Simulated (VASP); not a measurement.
VASP runs on TaS2 (space group P-3m1) share one base input (PBE GGA, plane waves, VASP's PBE PAW potentials (set 64)) and change the settings named in each case.

INCAR:
```
SYSTEM = TaS2
PREC = Accurate
ENCUT = 300
EDIFF = 1E-6
NELM = 100
ALGO = Normal
LREAL = .FALSE.
LASPH = .TRUE.
ISMEAR = -1
SIGMA = 0.136
GGA = PE
LMAXMIX = 6
LWAVE = .FALSE.
LCHARG = .FALSE.
ISIF = 2
```

### POSCAR
```
TaS2
1
    3.3544440000     0.0000000000     0.0000000000
   -1.6772220000     2.9050340000     0.0000000000
    0.0000000000     0.0000000000     6.1161690000
Ta S
1 2
Direct
  0.0000000000   0.0000000000   0.0000000000
  0.6666670000   0.3333330000   0.7542800000
  0.3333330000   0.6666670000   0.2457200000
```

### KPOINTS
```
Automatic mesh
0
Gamma
9 9 5
0 0 0
```

POTCAR, in this order: Ta_pv S (PBE.64 set). Program: vasp_std.

| change | E(σ→0) (eV/atom) | pressure (GPa) | −TS (eV) |
|---|---|---|---|
| base run | -7.7014 | 4.35 | -0.0856 |
| GGA = PS | -8.1804 | 0.12 | -0.0859 |
| GGA_COMPAT = .FALSE., LNONCOLLINEAR = .TRUE., LSORBIT = .TRUE., MAGMOM = 0.0 0.0 0.0 0.0 0.0 0.0 0.0 0.0 0.0, program vasp_ncl | -7.9246 | 4.44 | -0.0870 |
| KPOINTS 3×3×2 Γ-centred mesh | -7.6721 | 4.93 | -0.1169 |
| LDAU = .TRUE., LDAUJ = 0 0, LDAUL = 2 -1, LDAUTYPE = 2, LDAUU = 7.0 0 | -5.7150 | 11.52 | -0.0738 |
 Energies of different potentials or functionals have different zeros.  Unless said otherwise, spin-orbit coupling is left out, though it shifts the bands of the heavy elements here. At 300 eV the pressure can carry a Pulay error.

Left out are runs that ran out of time, are held back, or changed the cell or the kind of run, fixed moments of cells without a moment, rows past the twelfth, gaps on odd meshes, pressures of charged cells and columns that move by less than the noise.

The structure comes from a computed database's TaS2 entry; how it stands against other phases isn't given here. It is the undistorted one-layer 1T cell, which can't hold the charge-density wave that 1T-TaS2 forms on cooling. No run looks for a magnetic state: all but the spin-orbit run are without spin polarisation, and that one starts from zero moments. U = 7 eV is far too large for Ta 5d states, and with it a spin-polarised state may lie lower, so that row shows only what the setting does. The cell was not relaxed at this level, its lattice was scaled by up to 2.5 %.
